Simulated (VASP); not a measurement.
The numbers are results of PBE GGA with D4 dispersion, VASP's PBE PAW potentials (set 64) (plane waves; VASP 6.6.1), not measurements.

A VASP calculation is set up with these files.

### KPOINTS
```
Automatic
0
G
7 7 7
0 0 0
```

### INCAR
```
SYSTEM = HgSe
PREC = Accurate; ENCUT = 520; LREAL = .False.
LASPH = .True.
EDIFF = 1E-6; NELM = 100; ALGO = Normal
LMAXMIX = 6
ISMEAR = 0; SIGMA = 0.05
GGA = PE; IVDW = 13
IBRION = 2; NSW = 60; ISIF = 3
EDIFFG = -0.01
LWAVE = .False.; LCHARG = .False.
```

**POSCAR**
```
HgSe
1.0
  0.0000000000   3.0400000000   3.0400000000
  3.0400000000   0.0000000000   3.0400000000
  3.0400000000   3.0400000000   0.0000000000
Hg Se
1 1
Direct
  0.0000000000   0.0000000000   0.0000000000
  0.2500000000   0.2500000000   0.2500000000
```

POTCAR, in this order: Hg Se (PBE.64 set). Program: vasp_std.

Energy and stress use the plane-wave basis of the starting cell. Unless said otherwise, spin-orbit coupling is left out, though it shifts the bands of the heavy elements here.

What does the run give for the energy per atom (σ→0), dispersion energy, volume per atom, band gap (on the k-mesh)?

```json
{
 "energy per atom (σ→0)": "-2.364 eV/atom",
 "dispersion_energy": "-0.659 eV",
 "band gap (on the k-mesh)": "none (metal, semimetal or under 0.01 eV)",
 "volume_per_atom": "29.55 Å³/atom"
}
```

File OSZICAR:
```
...
DAV:   1    -0.413331567923E+01   -0.52199E-01   -0.13152E+00   540   0.144E+01    0.179E+00
DAV:   2    -0.407662509541E+01    0.56691E-01   -0.13859E-01   545   0.585E+00    0.614E-01
DAV:   3    -0.407067202766E+01    0.59531E-02   -0.18930E-02   540   0.142E+00    0.615E-01
DAV:   4    -0.407018448662E+01    0.48754E-03   -0.16027E-03   550   0.424E-01    0.522E-02
DAV:   5    -0.407012768434E+01    0.56802E-04   -0.54236E-04   550   0.356E-01    0.693E-02
DAV:   6    -0.407012875639E+01   -0.10720E-05   -0.75995E-05   550   0.123E-01    0.105E-02
DAV:   7    -0.407012919352E+01   -0.43713E-06   -0.74207E-07   420   0.820E-03
   3 F= -.47288423E+01 E0= -.47287298E+01  d E =-.241432E-01
```

The compound is HgSe in the zinc blende structure. This run relaxes it. Symmetry was kept, so distortions that lower it aren't found.
